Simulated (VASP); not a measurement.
Output of a VASP run:

**OSZICAR**
```
       N       E                     dE             d eps       ncg     rms          rms(c)
DAV:   1     0.141552213426E+03    0.14155E+03   -0.10960E+04   566   0.153E+03
DAV:   2    -0.824255284484E+01   -0.14979E+03   -0.14728E+03   590   0.391E+02
DAV:   3    -0.207658205432E+02   -0.12523E+02   -0.12471E+02   716   0.107E+02
DAV:   4    -0.209839900378E+02   -0.21817E+00   -0.21801E+00   656   0.158E+01
DAV:   5    -0.209890754757E+02   -0.50854E-02   -0.50853E-02   734   0.237E+00    0.376E+00
DAV:   6    -0.182955243556E+02    0.26936E+01   -0.20995E+00   614   0.139E+01    0.396E+00
DAV:   7    -0.178811011849E+02    0.41442E+00   -0.31069E-01   584   0.784E+00    0.199E+00
DAV:   8    -0.189931843505E+02   -0.11121E+01   -0.82915E-01   560   0.625E+00    0.106E+00
DAV:   9    -0.182092255391E+02    0.78396E+00   -0.38122E-01   566   0.625E+00    0.633E-01
DAV:  10    -0.180500682437E+02    0.15916E+00   -0.21926E-01   560   0.651E+00    0.236E-01
DAV:  11    -0.182052159862E+02   -0.15515E+00   -0.13544E-01   560   0.490E+00    0.268E-01
DAV:  12    -0.182109747281E+02   -0.57587E-02   -0.21334E-03   710   0.630E-01    0.242E-01
DAV:  13    -0.182517159419E+02   -0.40741E-01   -0.72107E-02   560   0.327E+00    0.262E-01
DAV:  14    -0.182462183683E+02    0.54976E-02   -0.23007E-03   584   0.548E-01    0.325E-01
DAV:  15    -0.182427101900E+02    0.35082E-02   -0.53064E-04   596   0.337E-01    0.355E-01
DAV:  16    -0.182587624029E+02   -0.16052E-01   -0.10397E-02   560   0.142E+00    0.203E-01
DAV:  17    -0.182599871469E+02   -0.12247E-02   -0.91699E-04   572   0.384E-01    0.134E-01
DAV:  18    -0.182601589034E+02   -0.17176E-03   -0.26833E-04   566   0.213E-01    0.907E-02
DAV:  19    -0.182601776820E+02   -0.18779E-04   -0.20760E-04   572   0.220E-01    0.393E-02
DAV:  20    -0.182603547097E+02   -0.17703E-03   -0.88756E-05   572   0.138E-01    0.781E-03
DAV:  21    -0.182604381299E+02   -0.83420E-04   -0.74642E-06   608   0.276E-02    0.112E-02
DAV:  22    -0.182604707125E+02   -0.32583E-04   -0.74874E-06   584   0.308E-02    0.102E-02
DAV:  23    -0.182604712305E+02   -0.51795E-06   -0.16317E-06   644   0.115E-02    0.298E-03
DAV:  24    -0.182604682248E+02    0.30056E-05   -0.62962E-07   668   0.676E-03    0.187E-03
DAV:  25    -0.182604652001E+02    0.30247E-05   -0.66479E-08   454   0.337E-03    0.143E-03
DAV:  26    -0.182604674990E+02   -0.22989E-05   -0.13448E-07   436   0.617E-03    0.818E-04
DAV:  27    -0.182604685215E+02   -0.10225E-05   -0.13356E-08   352   0.186E-03    0.163E-04
DAV:  28    -0.182604688335E+02   -0.31206E-06   -0.60299E-09   334   0.109E-03    0.582E-05
DAV:  29    -0.182604688058E+02    0.27710E-07   -0.16941E-09   352   0.640E-04
   1 F= -.18260469E+02 E0= -.18260469E+02  d E =0.000000E+00
       N       E                     dE             ncg
       N       E                     dE             ncg
       N       E                     dE             ncg
```

File OUTCAR:
```
------------------------ aborting loop because EDIFF is reached ----------------------------------------
  FORCE on cell =-STRESS in cart. coord.  units (eV):
  Direction    XX          YY          ZZ          XY          YZ          ZX
  --------------------------------------------------------------------------------------
  Total       -0.0483630     -0.0483630     -0.0483630      0.0000000     -0.0000000      0.0000000
  in kB       -1.1354594     -1.1354594     -1.1354594      0.0000000     -0.0000000      0.0000000
  external PRESSURE =      -1.1354594 kB  Pullay stress =       0.0000000 kB
  volume of cell :       68.24
      direct lattice vectors                 reciprocal lattice vectors
     0.000000000  3.243451878  3.243451878    -0.154156750  0.154156750  0.154156750
     3.243451878  0.000000000  3.243451878     0.154156750 -0.154156750  0.154156750
     3.243451878  3.243451878  0.000000000     0.154156750  0.154156750 -0.154156750
 POSITION                                       TOTAL-FORCE (eV/Angst)
 -----------------------------------------------------------------------------------
      1.62173      1.62173      1.62173        -0.000000      0.000000     -0.000000
      4.86518      4.86518      4.86518        -0.000000     -0.000000      0.000000
      0.00000      0.00000      0.00000         0.000000      0.000000      0.000000
 -----------------------------------------------------------------------------------
    total drift:                                0.000000      0.000000      0.000000
  FREE ENERGIE OF THE ION-ELECTRON SYSTEM (eV)
  ---------------------------------------------------
  free  energy   TOTEN  =       -18.2604688058 eV

  energy  without entropy=      -18.2604688058  energy(sigma->0) =      -18.26046881

 total charge

# of ion       s       p       d       tot
------------------------------------------
    1        0.059   5.990   0.000   6.049
    2        0.059   5.990   0.000   6.049
    3        1.298   2.460   0.000   3.757
--------------------------------------------------
tot          1.416  14.440   0.000  15.856

 Electric field gradients after diagonalization (V/A^2)
 (convention: |V_zz| > |V_xx| > |V_yy|)
----------------------------------------------------------------------
 ion       V_xx      V_yy      V_zz     asymmetry (V_yy - V_xx)/ V_zz
----------------------------------------------------------------------
   1      -0.003    -0.003     0.007       0.000
   2      -0.003    -0.003     0.007       0.000
   3      -0.000    -0.000     0.000       0.000
```
(Selected blocks of OUTCAR.)

POSCAR:
```
Na2S
1
   -0.0000000000     3.2434518775     3.2434518775
    3.2434518775     0.0000000000     3.2434518775
    3.2434518775     3.2434518775     0.0000000000
Na S
2 1
Direct
  0.2500000000   0.2500000000   0.2500000000
  0.7500000000   0.7500000000   0.7500000000
  0.0000000000   0.0000000000   0.0000000000
```

Q: Write an INCAR and KPOINTS that could have produced this output.

A: Several could match; the one computed here: the input of the run itself, r2SCAN+rVV10, plane waves, VASP's PBE PAW potentials (set 64).

### INCAR
```
SYSTEM=Na2S
PREC=Accurate; ENCUT=520; LREAL=.False.
LASPH=.True.
EDIFF=1E-7; NELM=100; ALGO=Normal
LMIXTAU=.True.
ISMEAR=-5
METAGGA=R2SCAN; LUSE_VDW=.True.; BPARAM=11.95
CPARAM=0.0093
ISIF=2
LWAVE=.False.; LCHARG=.False.; LORBIT=11
NEDOS=601
LEFG=.True.
```

**KPOINTS**
```
Regular mesh
0
gamma
 7 7 7
```

**KPOINTS_OPT**
```
k-points along high-symmetry lines
10
Line-mode
Reciprocal
  0.000000   0.000000   0.000000 ! GAMMA
  0.500000   0.000000   0.500000 ! X

  0.500000   0.000000   0.500000 ! X
  0.625000   0.250000   0.625000 ! U

  0.375000   0.375000   0.750000 ! K
  0.000000   0.000000   0.000000 ! GAMMA

  0.000000   0.000000   0.000000 ! GAMMA
  0.500000   0.500000   0.500000 ! L

  0.500000   0.500000   0.500000 ! L
  0.500000   0.250000   0.750000 ! W

  0.500000   0.250000   0.750000 ! W
  0.500000   0.000000   0.500000 ! X
```

POTCAR, in this order: Na_pv S (PBE.64 set). Program: vasp_std.

The compound is Na2S in the antifluorite structure. It was relaxed first.
